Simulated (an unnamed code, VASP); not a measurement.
# Cross-check of AgSb2 between VASP and the unnamed code

Wanted: the spread between two codes on one cell, functional and k mesh. The cell is generated by rule, not measured, and may not be a known phase. The cell is taken from a series of runs on this material, whose earlier steps may have relaxed, scaled, displaced or heated it; both programs get it as it stands.

Program: the unnamed code. Level of theory: plane waves, with VASP 6.6.1 beside it; PBE. Results are calculated unless marked as measured.

The structure was built from a prototype and need not be the compound's stable phase.

## 1. Set-up

The structure is cubic, space group Fm-3m (No. 225). Conventional cell: a = 6.766 Å, b = 6.766 Å, c = 6.766 Å, α = 90.00°, β = 90.00°, γ = 90.00°. Nearest to Sb lie 4 Ag at 2.93 Å. Nearest to Ag lie 8 Sb at 2.93 Å. Farther neighbours are not listed.

Coordinates:

```cif
data_structure
_symmetry_space_group_name_H-M 'P 1'
_symmetry_Int_Tables_number 1
_cell_length_a 4.7845
_cell_length_b 4.7845
_cell_length_c 4.7845
_cell_angle_alpha 60.000
_cell_angle_beta 60.000
_cell_angle_gamma 60.000
_cell_volume 77.45
loop_
_atom_site_label
_atom_site_type_symbol
_atom_site_fract_x
_atom_site_fract_y
_atom_site_fract_z
_atom_site_occupancy
Sb1 Sb 0.25000 0.25000 0.25000 1
Sb2 Sb 0.75000 0.75000 0.75000 1
Ag3 Ag 0.00000 0.00000 0.00000 1
```

## 2. VASP: relaxation of cell and atoms, PBE

The relaxed volume is the usual yardstick between codes: in a stiff, nearly cubic crystal its relative difference is about their pressure difference at one cell divided by the bulk modulus.

Lines of VASP's logs that name or quote its potential files are left out.

INCAR reads:

```
PREC = Accurate
ENCUT = 600
EDIFF = 1E-7
ISMEAR = 1
SIGMA = 0.2
LREAL = F
LASPH = T
NELM = 60
ALGO = Normal
ISIF = 3
LWAVE = F
LCHARG = F
GGA = PE
IBRION = 2
NSW = 80
EDIFFG = -0.001
```

POSCAR reads:

```
AgSb2
1.0
    0.0000000000      3.3831493662      3.3831493662
    3.3831493662      0.0000000000      3.3831493662
    3.3831493662      3.3831493662      0.0000000000
Sb Ag
2 1
Direct
    0.2500000000      0.2500000000      0.2500000000
    0.7500000000      0.7500000000      0.7500000000
    0.0000000000      0.0000000000      0.0000000000
```

KPOINTS reads:

```
regular mesh
0
Gamma
  12 12 12
```

The projector-augmented-wave data sets are Sb and Ag (PBE family, release 64).

On the command line:

```
mpirun -np 1 vasp_std > vasp.out
```

Numbers of over 12 decimals in the logs are rounded to 6 here.

The log of the run:

```text
[banner, memory and clock lines left out]
POSCAR found type information on POSCAR SbAg
 POSCAR found :  2 types and       3 ions
 LDA part: xc-table for (Slater+PW92), standard interpolation
 POSCAR, INCAR and KPOINTS ok, starting setup
 FFT: planning ... GRIDC
 FFT: planning ... GRID_SOFT
 FFT: planning ... GRID
 WAVECAR not read
 entering main loop
N       E                     dE             d eps       ncg     rms          rms(c)
DAV:   1     0.120317710036E+03    0.12032E+03   -0.89694E+03  2016   0.137E+03
DAV:   2    -0.619738517445E+01   -0.12652E+03   -0.12348E+03  2376   0.254E+02
DAV:   3    -0.109548632167E+02   -0.47575E+01   -0.46254E+01  2524   0.515E+01
DAV:   4    -0.110063552877E+02   -0.51492E-01   -0.51436E-01  2166   0.546E+00
DAV:   5    -0.110071193097E+02   -0.76402E-03   -0.76387E-03  2426   0.720E-01    0.630E+00
DAV:   6    -0.105899800675E+02    0.41714E+00   -0.32335E+00  2148   0.243E+01    0.564E+00
DAV:   7    -0.105604105140E+02    0.29570E-01   -0.24928E-01  2022   0.642E+00    0.303E+00
DAV:   8    -0.105537877143E+02    0.66228E-02   -0.43527E-02  2136   0.225E+00    0.385E-01
DAV:   9    -0.105514890285E+02    0.22987E-02   -0.12609E-02  2040   0.164E+00    0.101E-01
DAV:  10    -0.105515825990E+02   -0.93570E-04   -0.66251E-04  2190   0.180E-01    0.329E-02
DAV:  11    -0.105516047649E+02   -0.22166E-04   -0.48510E-05  2214   0.647E-02    0.154E-02
DAV:  12    -0.105516054326E+02   -0.66773E-06   -0.44665E-06  2268   0.167E-02    0.810E-03
DAV:  13    -0.105516053947E+02    0.37915E-07   -0.50366E-06  2046   0.280E-02    0.270E-03
DAV:  14    -0.105516052197E+02    0.17498E-06   -0.40038E-07  2206   0.586E-03    0.143E-03
DAV:  15    -0.105516052270E+02   -0.73017E-08   -0.15697E-08  1014   0.137E-03
   1 F= -.10551605E+02 E0= -.10551510E+02  d E =-.105516E+02
       N       E                     dE             d eps       ncg     rms          rms(c)
DAV:   1    -0.116802548547E+02   -0.11286E+01   -0.19494E+01  2094   0.523E+01    0.830E+00
DAV:   2    -0.106436567586E+02    0.10366E+01   -0.36342E+00  2070   0.253E+01    0.334E+00
DAV:   3    -0.106038875117E+02    0.39769E-01   -0.11355E-01  2022   0.240E+00    0.232E+00
DAV:   4    -0.105810543461E+02    0.22833E-01   -0.93300E-02  2058   0.207E+00    0.309E-01
DAV:   5    -0.105788838773E+02    0.21705E-02   -0.74242E-03  2016   0.110E+00    0.220E-01
DAV:   6    -0.105785866409E+02    0.29724E-03   -0.88351E-04  2106   0.206E-01    0.128E-01
DAV:   7    -0.105780247833E+02    0.56186E-03   -0.23089E-03  2160   0.631E-01    0.677E-02
DAV:   8    -0.105780565671E+02   -0.31784E-04   -0.27446E-04  2016   0.124E-01    0.694E-02
DAV:   9    -0.105780498452E+02    0.67219E-05   -0.53343E-06  2106   0.167E-02    0.410E-02
DAV:  10    -0.105780397021E+02    0.10143E-04   -0.50165E-05  2040   0.728E-02    0.374E-02
DAV:  11    -0.105780404481E+02   -0.74599E-06   -0.35964E-06  2124   0.162E-02    0.310E-02
DAV:  12    -0.105780415870E+02   -0.11389E-05   -0.31881E-06  2028   0.103E-02    0.510E-03
DAV:  13    -0.105780412498E+02    0.33716E-06   -0.11479E-07  1182   0.271E-03    0.133E-03
DAV:  14    -0.105780413100E+02   -0.60140E-07   -0.16873E-08  1014   0.996E-04
   2 F= -.10578041E+02 E0= -.10577671E+02  d E =-.264361E-01
       N       E                     dE             d eps       ncg     rms          rms(c)
DAV:   1    -0.107699236191E+02   -0.19188E+00   -0.27969E+00  2100   0.192E+01    0.296E+00
DAV:   2    -0.106063267720E+02    0.16360E+00   -0.92758E-01  2082   0.136E+01    0.129E+00
DAV:   3    -0.105962072954E+02    0.10119E-01   -0.39703E-02  2058   0.250E+00    0.604E-01
DAV:   4    -0.105926025269E+02    0.36048E-02   -0.24465E-02  2076   0.120E+00    0.172E-01
DAV:   5    -0.105919015283E+02    0.70100E-03   -0.30308E-03  2028   0.751E-01    0.111E-01
DAV:   6    -0.105919619046E+02   -0.60376E-04   -0.18152E-04  2142   0.144E-01    0.698E-02
DAV:   7    -0.105918579460E+02    0.10396E-03   -0.52227E-04  2124   0.290E-01    0.202E-02
DAV:   8    -0.105918599694E+02   -0.20234E-05   -0.44801E-05  2016   0.615E-02    0.226E-02
DAV:   9    -0.105918586772E+02    0.12922E-05   -0.29687E-06  2064   0.140E-02    0.655E-03
DAV:  10    -0.105918583636E+02    0.31362E-06   -0.44488E-06  2124   0.245E-02    0.656E-03
DAV:  11    -0.105918581138E+02    0.24975E-06   -0.44106E-07  2008   0.743E-03    0.406E-03
DAV:  12    -0.105918578471E+02    0.26671E-06   -0.78777E-08  1014   0.164E-03    0.155E-03
DAV:  13    -0.105918578619E+02   -0.14786E-07   -0.58025E-09  1008   0.529E-04
   3 F= -.10591858E+02 E0= -.10591554E+02  d E =-.402526E-01
[... lines that VASP prints between these steps are left out, but for these:]
 reached required accuracy - stopping structural energy minimisation
```

From OUTCAR (step 2):

```text
 ion  position               nearest neighbor table
   1  0.250  0.250  0.250-   3 2.93   3 2.93   3 2.93   3 2.93   2 3.38   2 3.38   2 3.38   2 3.38
                             2 3.38   2 3.38
   2  0.750  0.750  0.750-   3 2.93   3 2.93   3 2.93   3 2.93   1 3.38   1 3.38   1 3.38   1 3.38
                             1 3.38   1 3.38
   3  0.000  0.000  0.000-   1 2.93   2 2.93   2 2.93   2 2.93   2 2.93   1 2.93   1 2.93   1 2.93

----------------------------------------------------------------------------------------

  volume of cell :      77.4450

  direct lattice vectors                    reciprocal lattice vectors
     0.000000000  3.383149366  3.383149366    -0.147791287  0.147791287  0.147791287
     3.383149366  0.000000000  3.383149366     0.147791287 -0.147791287  0.147791287
     3.383149366  3.383149366  0.000000000     0.147791287  0.147791287 -0.147791287

 Following reciprocal coordinates:
            Coordinates               Weight
  0.000000  0.000000  0.000000      1.000000
  0.083333  0.000000  0.000000      8.000000
  0.166667  0.000000  0.000000      8.000000
  0.250000  0.000000  0.000000      8.000000
  0.333333  0.000000  0.000000      8.000000
  0.416667  0.000000  0.000000      8.000000
  0.500000  0.000000  0.000000      4.000000
  0.083333  0.083333  0.000000      6.000000
  0.166667  0.083333  0.000000     24.000000
  0.250000  0.083333  0.000000     24.000000
  0.333333  0.083333  0.000000     24.000000
  0.416667  0.083333  0.000000     24.000000
  0.500000  0.083333  0.000000     24.000000
 -0.416667  0.083333  0.000000     24.000000
 -0.333333  0.083333  0.000000     24.000000
 -0.250000  0.083333  0.000000     24.000000
 -0.166667  0.083333  0.000000     24.000000
 -0.083333  0.083333  0.000000     12.000000
  0.166667  0.166667  0.000000      6.000000
  0.250000  0.166667  0.000000     24.000000
  0.333333  0.166667  0.000000     24.000000
  0.416667  0.166667  0.000000     24.000000
[...]
3       1.4427      2.00000
      4       1.4502      2.00000
      5       1.9955      2.00000
      6       2.0682      2.00000
      7       2.3662      2.00000
      8       4.4287      2.00000
      9       5.1313      2.00000
     10       5.7022      2.00000
     11       6.7389      2.06903
     12       7.4829     -0.00339
     13       7.7978     -0.00000
     14      10.3432     -0.00000

 k-point    12 :       0.4167    0.0833    0.0000
  band No.  band energies     occupation
      1      -3.4477      2.00000
      2      -2.0161      2.00000
      3       1.4919      2.00000
      4       1.4941      2.00000
      5       2.0207      2.00000
      6       2.0770      2.00000
      7       2.2220      2.00000
      8       4.3447      2.00000
      9       5.0224      2.00000
     10       5.4969      2.00000
     11       6.5628      2.00832
     12       7.3314     -0.04110
     13       7.5043     -0.00212
     14      11.0353      0.00000

 k-point    13 :       0.5000    0.0833    0.0000
  band No.  band energies     occupation
      1      -2.9939      2.00000
      2      -2.5171      2.00000
      3       1.5033      2.00000
      4       1.5225      2.00000
      5       2.0564      2.00000
      6       2.0734      2.00000
      7       2.0994      2.00000
      8       4.2760      2.00000
      9       5.0607      2.00000
     10       5.5454      2.00000
     11       6.2440      2.00000
     12       7.2583     -0.06974
     13       7.4259     -0.01037
     14      11.8077      0.00000

 k-point    14 :      -0.4167    0.0833    0.0000
  band No.  band energies     occupation
      1      -3.1367      2.00000
      2      -2.3666      2.00000
      3       1.4906      2.00000
      4       1.5261      2.00000
      5       2.0477      2.00000
      6       2.0755      2.00000
      7       2.1278      2.00000
      8       4.1910      2.00000
      9       5.2623      2.00000
     10       5.7823      2.00000
     11       5.9240      2.00000
     12       7.0785      0.39154
     13       7.6551     -0.00004
     14      11.7648      0.00000

 [... further k-points ...]

------------------------ aborting loop because EDIFF is reached ----------------------------------------

  FORCE on cell =-STRESS in cart. coord.  units (eV):
  Direction    XX          YY          ZZ          XY          YZ          ZX
  --------------------------------------------------------------------------------------
  augment    57.25229    57.25229    57.25229    -0.00000    -0.00000    -0.00000
  -------------------------------------------------------------------------------------
  Total        0.0001567      0.0001567      0.0001567      0.0000000      0.0000000      0.0000000
  in kB        0.0030861      0.0030861      0.0030861      0.0000000      0.0000000      0.0000000
  external PRESSURE =       0.0030861 kB  Pullay stress =       0.0000000 kB

 VOLUME and BASIS-vectors are now :
 -----------------------------------------------------------------------------
  energy-cutoff  :      600.00
  volume of cell :       81.37
      direct lattice vectors                 reciprocal lattice vectors
    -0.000000000  3.439353418  3.439353418    -0.145376162  0.145376162  0.145376162
     3.439353418  0.000000000  3.439353418     0.145376162 -0.145376162  0.145376162
     3.439353418  3.439353418  0.000000000     0.145376162  0.145376162 -0.145376162

 POSITION                                       TOTAL-FORCE (eV/Angst)
 -----------------------------------------------------------------------------------
      1.71968      1.71968      1.71968         0.000000     -0.000000     -0.000000
      5.15903      5.15903      5.15903         0.000000      0.000000      0.000000
      0.00000      0.00000      0.00000        -0.000000     -0.000000     -0.000000
 -----------------------------------------------------------------------------------
    total drift:                               -0.000000      0.000000      0.000000

  FREE ENERGIE OF THE ION-ELECTRON SYSTEM (eV)
  ---------------------------------------------------
  free  energy   TOTEN  =       -10.5918578619 eV

  energy  without entropy=      -10.5909459021  energy(sigma->0) =      -10.59155388

 reached required accuracy - stopping structural energy minimisation

[... 10 further parts left out ...]
```

[end of part 1 of 2]

[Lines on the potential files, build, host, timing and source positions are cut from VASP's logs without a mark.]

[Logs are printed without paths, hosts, clocks, repeated set-up lines and the standing remarks that a program may print on its own settings, such as how far it seeks lower states.]

[Hosts, paths, dates, database ids (printed as entryN), source tags and the programs' standing remarks are cut or masked in the printed files.]

[VASP runs that did not converge can be left out without a line of their own.]
